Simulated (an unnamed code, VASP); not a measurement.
# Cross-check of SnO2 between VASP and the unnamed code, part 3 of 3

One calculation is typed for both programs; each brings its own data sets. How far apart do they land? The cell is taken from a series of runs on this material, whose earlier steps may have relaxed, scaled, displaced or heated it; both programs get it as it stands.

VASP 6.6.1 and the unnamed code.

So far: Starting point; the unnamed code: zone-centre phonons, PBE, pair 1; VASP: zone-centre phonons, PBE, pair 1; Differences.

### 5. The unnamed code: zone-centre phonons, PBE, pair 2

Level of this step: the unnamed code beside VASP: Kohn-Sham DFT, plane waves, PBE (unnamed code).

Second derivatives magnify differences that forces hide, and they need a tight electronic threshold.

The cell is taken from a series of runs on this material, whose earlier steps may have relaxed, scaled, displaced or heated it; both programs get it as it stands.

input.yaml

```yaml
crystal:
  lattice:
    - [3.1634545417, 0.0, 0.0]
    - [-1.5817272708, 2.6859137224, 0.0]
    - [0.0, 0.0, 28.7]
  atoms:
    - { symbol: Sn, position: [0.3325572542, 0.6651145085, 0.3484320557] }
    - { symbol: O, position: [0.6670547062, 0.3341094125, 0.391210275] }
    - { symbol: O, position: [0.6670547062, 0.3341094125, 0.3056538365] }
  periodic: [true, true, false]
kpoints:
  mp_grid: { grid: [12, 12, 1] }
hamiltonian:
  xc: pbe
  pseudopotentials: { kind: paw, paw: { folder: soft_1 } }
scf:
  occupations: { method: fixed }
output:
  eigenvalues: true
phonons:
  method: dfpt
```

Run with:

```console
$ dft run input.yaml --threads 4 --pin off --max-ram 16384MiB --backend cpu --events-out ev --progress --plain --runs-dir out
```

Numbers of over 12 decimals in the logs are rounded to 6 here.

Log:

```text
[...]
Crystal: 3 atoms, lattice volume = 243.857 Å³
Basis set: ecut = 420 eV, 4715 PW (Γ), exchange–correlation on 48×48×384 points (8 copies of the dense FFT grid, shifted against one another)
Bands: 17, of which v1, the nominal top of the filled ones, is band 13 counted from 1 (12 counted from 0)
Symmetry: 4 space group operations
[...]
k-point 2: bands = [... 9 lower, -10.2230, -10.0774, -9.3264, -8.8711, -6.7005, -1.7496, -0.2411, 0.2253]
  k-point 42: bands = [... 9 lower, -11.5799, -11.4409, -9.9512, -8.4516, -4.5279, -3.0291, 0.9464, 1.2070]
[...]
ASR residual: 1.900e-4 → 0.000e0 eV/Å²; symmetrization residual: 1.372e-5 eV/Å²
[...]
ASR residual per site (eV/Å²): 1.90e-4 1.44e-5 7.16e-6
  Γ frequencies (cm⁻¹): -132.32 -97.69 0.00 0.00 0.00 307.39 316.30 499.01 617.10
[...]
[key lines of the parts left out:]
SCF converged after 10 iterations
Free energy (F): -7157.137461 eV
Fermi energy:    -8.380403 eV
```

It took 48 s on 4 threads of Arm Neoverse V1, shared host; peak memory 0.97 GiB.

### 6. VASP: zone-centre phonons, PBE, pair 2

The same cell, functional and mesh now go to VASP, with its own data sets.

INCAR

```
SYSTEM = SnO2
PREC = Accurate
ENCUT = 600
EDIFF = 1E-08
NELM = 120
ISMEAR = 0
SIGMA = 0.01
LREAL = .FALSE.
ALGO = Normal
GGA = PE
NBANDS = 19
LORBIT = 11
LWAVE = .FALSE.
LCHARG = .FALSE.
ISIF = 2
IBRION = 8
LASPH = .TRUE.
GGA_COMPAT = .FALSE.
EFERMI = MIDGAP
NELMDL = -8
KPAR = 2
```

POSCAR

```
SnO2
1.0
    3.1634545417      0.0000000000      0.0000000000
   -1.5817272708      2.6859137224      0.0000000000
    0.0000000000      0.0000000000     28.7000000000
Sn O
1 2
Direct
    0.3325572542      0.6651145085      0.3484320557
    0.6670547062      0.3341094125      0.3912102749
    0.6670547062      0.3341094125      0.3056538364
```

KPOINTS

```
Automatic mesh
0
Gamma
12 12 1
0 0 0
```

PAW data sets: Sn_d and O (PBE family, release 64).

Run with:

```console
$ mpirun -np 2 vasp_std
```

Log:

```text
[... set-up lines as in an earlier step ...]
 entering main loop
       N       E                     dE             d eps       ncg     rms          rms(c)
DAV:   1     0.255368275794E+03    0.25537E+03   -0.12337E+04  1786   0.125E+03
DAV:   2     0.187075325416E+02   -0.23666E+03   -0.22836E+03  2263   0.286E+02
DAV:   3    -0.185595583124E+02   -0.37267E+02   -0.36915E+02  1934   0.135E+02
DAV:   4    -0.197008262184E+02   -0.11413E+01   -0.11404E+01  2340   0.294E+01
[...]
DAV:  26    -0.167207083916E+02   -0.38464E-07   -0.48407E-10  1718   0.191E-04    0.121E-05
DAV:  27    -0.167207084154E+02   -0.23784E-07    0.52090E-11  1632   0.904E-05    0.626E-06
DAV:  28    -0.167207084252E+02   -0.97998E-08    0.68262E-11  1588   0.663E-05
   1 F= -.16720708E+02 E0= -.16720708E+02  d E =0.000000E+00
 Linear response reoptimize wavefunctions to high precision
DAV:   1    -0.167207084299E+02   -0.47226E-08    0.12219E-10  1552   0.395E-05
DAV:   2    -0.167207084299E+02   -0.23647E-10    0.13360E-10  1516   0.179E-05
 Linear response DOF=           6
 Linear response progress:
[...]
RMM:  17    -0.357613066821E+00    0.94833E-09   -0.23992E-07  2669   0.129E-04    0.145E-07
RMM:  18    -0.357613066168E+00    0.65370E-09   -0.24253E-07  2740   0.129E-04    0.196E-07
RMM:  19    -0.357613066825E+00   -0.65756E-09   -0.23687E-07  2452   0.128E-04    0.839E-08
 first order change of Fermi-energy   0.30941E-01
 force on displaced ion       2 direction 2 :  -0.000  -2.199  -0.214
 Linear response progress:
  Degree of freedom:   6/  6
       N       E                     dE             d eps       ncg     rms          rms(c)
RMM:   1    -0.410705091867E+00   -0.41071E+00    0.22722E-01  3291   0.402E+00
RMM:   2    -0.399743374991E+00    0.10962E-01   -0.13192E-02  2892   0.830E-01    0.206E-01
RMM:   3    -0.400147361982E+00   -0.40399E-03   -0.22973E-03  2996   0.327E-01    0.851E-02
RMM:   4    -0.400533627861E+00   -0.38627E-03   -0.24750E-04  3004   0.125E-01    0.706E-02
[...]
RMM:  22    -0.400883936299E+00    0.64249E-08   -0.14171E-07  3189   0.115E-04    0.212E-07
RMM:  23    -0.400883935010E+00    0.12887E-08   -0.14368E-07  3140   0.114E-04    0.114E-07
RMM:  24    -0.400883934825E+00    0.18485E-09   -0.13066E-07  2967   0.114E-04    0.529E-08
 first order change of Fermi-energy  -0.87102E+00
 force on displaced ion       2 direction 3 :  -0.000  -0.234 -16.960
 Linear response finished
```

Parts of OUTCAR (step 6):

```text
  Total       -1.4035619     -0.3625357      0.0829645     -0.0000000      0.0000000      0.0000000
  in kB       -9.2216067     -2.3819124      0.5450886     -0.0000000      0.0000000      0.0000000
  external PRESSURE =      -3.6861435 kB  Pullay stress =       0.0000000 kB

 POSITION                                       TOTAL-FORCE (eV/Angst)
 -----------------------------------------------------------------------------------
     -0.00000      1.78644     10.00000        -0.000000     -0.005717      0.000000
      1.58173      0.89739     11.22773         0.000000      0.002858      0.065836
      1.58173      0.89739      8.77227         0.000000      0.002858     -0.065836
 -----------------------------------------------------------------------------------
    total drift:                                0.000001      0.000869     -0.000075

[... 2 further parts left out ...]
```

### 7. Differences

Compared:

```csv
quantity,unnamed code,VASP,difference
"optical mode 1 (imaginary, printed as negative) (cm⁻¹)",-132.3,-120.8,-11.5
"optical mode 2 (imaginary, printed as negative) (cm⁻¹)",-97.7,-82.3,-15.4
optical mode 3 (cm⁻¹),307.4,312.6,-1.67 %
optical mode 4 (cm⁻¹),316.3,321.5,-1.61 %
optical mode 5 (cm⁻¹),499.0,497.7,+0.26 %
optical mode 6 (cm⁻¹),617.1,617.6,-0.08 %
```

Modes are paired by rising frequency, not by their patterns, so a pair may set unlike modes beside each other; they are those without the splitting of longitudinal modes. Where the cell holds vacuum, a pressure given here is an average over it and none of the material.

### 8. The unnamed code: zone-centre phonons, PBE, pair 3

Second derivatives magnify differences that forces hide, and they need a tight electronic threshold.

The cell is taken from a series of runs on this material, whose earlier steps may have relaxed, scaled, displaced or heated it; both programs get it as it stands.

input.yaml, the sections that differ from step 5:

```yaml
crystal:
  lattice:
    - [3.1014260212, 0.0, 0.0]
    - [-1.5507130106, 2.7396319968, 0.0]
    - [0.0, 0.0, 28.7]
  atoms:
    - { symbol: Sn, position: [0.3340194245, 0.668038849, 0.3484320557] }
    - { symbol: O, position: [0.666323621, 0.3326472421, 0.3912104699] }
    - { symbol: O, position: [0.666323621, 0.3326472421, 0.3056536416] }
  periodic: [true, true, false]
# kpoints, hamiltonian, scf, output, phonons: as in step 5
```

Run with:

```console
$ dft run input.yaml --threads 4 --pin off --max-ram 16384MiB --backend cpu --events-out ev --progress --plain --runs-dir out
```

Log:

```text
[...]
Crystal: 3 atoms, lattice volume = 243.857 Å³
Basis set: ecut = 420 eV, 4727 PW (Γ), exchange–correlation on 48×48×384 points (8 copies of the dense FFT grid, shifted against one another)
Bands: 17, of which v1, the nominal top of the filled ones, is band 13 counted from 1 (12 counted from 0)
Symmetry: 4 space group operations
[...]
k-point 2: bands = [... 9 lower, -10.1401, -10.0934, -9.2438, -8.8744, -6.6926, -1.7640, -0.3613, 0.2265]
  k-point 42: bands = [... 9 lower, -11.5927, -11.4239, -9.9515, -8.4418, -4.4799, -3.2335, 0.8262, 1.2051]
[...]
ASR residual: 1.578e-4 → 0.000e0 eV/Å²; symmetrization residual: 1.345e-5 eV/Å²
[...]
ASR residual per site (eV/Å²): 1.58e-4 1.82e-5 2.03e-5
  Γ frequencies (cm⁻¹): -132.55 -97.31 0.00 0.00 0.00 307.31 316.39 499.01 617.09
[...]
[key lines of the parts left out:]
SCF converged after 10 iterations
Free energy (F): -7157.137286 eV
Fermi energy:    -8.380453 eV
```

It took 49 s on 4 threads of Arm Neoverse V1, shared host; peak memory 0.97 GiB.

### 9. VASP: zone-centre phonons, PBE, pair 3

The same cell, functional and mesh now go to VASP, with its own data sets.

INCAR is that of step 6.

POSCAR

```
SnO2
1.0
    3.1014260212      0.0000000000      0.0000000000
   -1.5507130106      2.7396319968      0.0000000000
    0.0000000000      0.0000000000     28.7000000000
Sn O
1 2
Direct
    0.3340194245      0.6680388490      0.3484320557
    0.6663236210      0.3326472421      0.3912104699
    0.6663236210      0.3326472421      0.3056536416
```

KPOINTS is that of step 6.

Run with:

```console
$ mpirun -np 2 vasp_std
```

Log:

```text
[... set-up lines as in an earlier step ...]
 entering main loop
       N       E                     dE             d eps       ncg     rms          rms(c)
DAV:   1     0.247827749721E+03    0.24783E+03   -0.12306E+04  1858   0.125E+03
DAV:   2     0.169930715026E+02   -0.23083E+03   -0.22208E+03  2252   0.282E+02
DAV:   3    -0.186264180714E+02   -0.35619E+02   -0.35231E+02  1952   0.132E+02
DAV:   4    -0.197014703904E+02   -0.10751E+01   -0.10742E+01  2335   0.279E+01
[...]
DAV:  27    -0.167205797389E+02   -0.23246E-07    0.53807E-11  1632   0.882E-05    0.592E-06
DAV:  28    -0.167205797495E+02   -0.10572E-07    0.68005E-11  1574   0.671E-05    0.530E-06
DAV:  29    -0.167205797538E+02   -0.43710E-08    0.12349E-10  1416   0.407E-05
   1 F= -.16720580E+02 E0= -.16720580E+02  d E =0.000000E+00
 Linear response reoptimize wavefunctions to high precision
DAV:   1    -0.167205797541E+02   -0.21782E-09    0.13570E-10  1555   0.296E-05
DAV:   2    -0.167205797541E+02   -0.70941E-10    0.13419E-10  1299   0.138E-05
 Linear response DOF=           6
 Linear response progress:
[...]
RMM:  12    -0.357786883016E+00   -0.21022E-06   -0.42334E-08  3334   0.937E-05    0.708E-06
RMM:  13    -0.357786827013E+00    0.56003E-07    0.11297E-08  3361   0.388E-05    0.128E-06
RMM:  14    -0.357786824348E+00    0.26647E-08   -0.29255E-09  3385   0.166E-05    0.995E-07
 first order change of Fermi-energy  -0.30870E-01
 force on displaced ion       2 direction 2 :  -0.000  -1.842   0.229
 Linear response progress:
  Degree of freedom:   6/  6
       N       E                     dE             d eps       ncg     rms          rms(c)
RMM:   1    -0.410707405562E+00   -0.41071E+00    0.22721E-01  3294   0.402E+00
RMM:   2    -0.399742041299E+00    0.10965E-01   -0.13191E-02  2893   0.830E-01    0.206E-01
RMM:   3    -0.400147909139E+00   -0.40587E-03   -0.23106E-03  3000   0.327E-01    0.851E-02
RMM:   4    -0.400533258941E+00   -0.38535E-03   -0.24837E-04  3001   0.125E-01    0.707E-02
[...]
RMM:  18    -0.400884307222E+00    0.55467E-07   -0.54750E-08  3185   0.612E-05    0.221E-06
RMM:  19    -0.400884281465E+00    0.25757E-07    0.46549E-08  3305   0.302E-05    0.818E-07
RMM:  20    -0.400884277837E+00    0.36281E-08    0.20637E-09  3273   0.121E-05    0.533E-07
 first order change of Fermi-energy  -0.87077E+00
 force on displaced ion       2 direction 3 :  -0.000   0.211 -16.959
 Linear response finished
```

OUTCAR, selected parts (step 9):

```text
  Total       -0.3389678     -1.4253613      0.0829300      0.0000000      0.0000000      0.0000000
  in kB       -2.2270681     -9.3648318      0.5448620      0.0000000      0.0000000      0.0000000
  external PRESSURE =      -3.6823460 kB  Pullay stress =       0.0000000 kB

 POSITION                                       TOTAL-FORCE (eV/Angst)
 -----------------------------------------------------------------------------------
      0.00000      1.83018     10.00000         0.000000      0.006877      0.000000
      1.55071      0.91133     11.22774        -0.000000     -0.003438      0.065843
      1.55071      0.91133      8.77226        -0.000000     -0.003438     -0.065843
 -----------------------------------------------------------------------------------
    total drift:                                0.000001     -0.000365     -0.000082

[... 1 part as in an earlier step ...]

[... 1 further part left out ...]
```

### 10. Side by side

Compared:

```csv
quantity,unnamed code,VASP,difference
"optical mode 1 (imaginary, printed as negative) (cm⁻¹)",-132.6,-120.3,-12.3
"optical mode 2 (imaginary, printed as negative) (cm⁻¹)",-97.3,-83.0,-14.3
optical mode 3 (cm⁻¹),307.3,312.4,-1.63 %
optical mode 4 (cm⁻¹),316.4,321.4,-1.56 %
optical mode 5 (cm⁻¹),499.0,497.7,+0.26 %
optical mode 6 (cm⁻¹),617.1,617.6,-0.08 %
```

Modes are paired by rising frequency, not by their patterns, so a pair may set unlike modes beside each other; they are those without the splitting of longitudinal modes. Where the cell holds vacuum, a pressure given here is an average over it and none of the material.

### 11. What came out

```yaml
r_m_s_difference_of_the_optical_zone_centre_modes_each_program_s_sorted_by_frequency_zone_centre_phonons_pbe_pair_1: 7.7 cm⁻¹
difference_in_optical_mode_3_to_4_zone_centre_phonons_pbe_pair_1: -1.6 %
r_m_s_difference_of_the_optical_zone_centre_modes_each_program_s_sorted_by_frequency_zone_centre_phonons_pbe_pair_2: 8.4 cm⁻¹
difference_in_optical_mode_3_zone_centre_phonons_pbe_pair_2: -1.7 %
r_m_s_difference_of_the_optical_zone_centre_modes_each_program_s_sorted_by_frequency_zone_centre_phonons_pbe_pair_3: 8.2 cm⁻¹
difference_in_optical_mode_3_zone_centre_phonons_pbe_pair_3: -1.6 %
```

What this shows: The r.m.s. difference of the optical zone-centre modes, each program's sorted by frequency is 7.7 cm⁻¹ (zone-centre phonons, PBE, pair 1). Among the rows given in per cent, the largest difference of the zone-centre phonons, PBE, pair 1 pair is in optical mode 3 to 4, -1.6 %. What causes the difference of the zone-centre phonons, PBE, pair 1 pair stays open here. Among the rows given in per cent, the largest difference of the zone-centre phonons, PBE, pair 2 pair is in optical mode 3, -1.7 %. What causes the difference of the zone-centre phonons, PBE, pair 2 pair stays open here. Among the rows given in per cent, the largest difference of the zone-centre phonons, PBE, pair 3 pair is in optical mode 3, -1.6 %. Such differences can come from data sets, numerical settings and the points named under the comparisons, not from the functional's error against experiment.

[Lines on the potential files, build, host, timing and source positions are cut from VASP's logs without a mark.]

[Logs are printed without paths, hosts, clocks, repeated set-up lines and the standing remarks that a program may print on its own settings, such as how far it seeks lower states.]

[Hosts, paths, dates, database ids (printed as entryN), source tags and the programs' standing remarks are cut or masked in the printed files.]

[VASP runs that did not converge can be left out without a line of their own.]
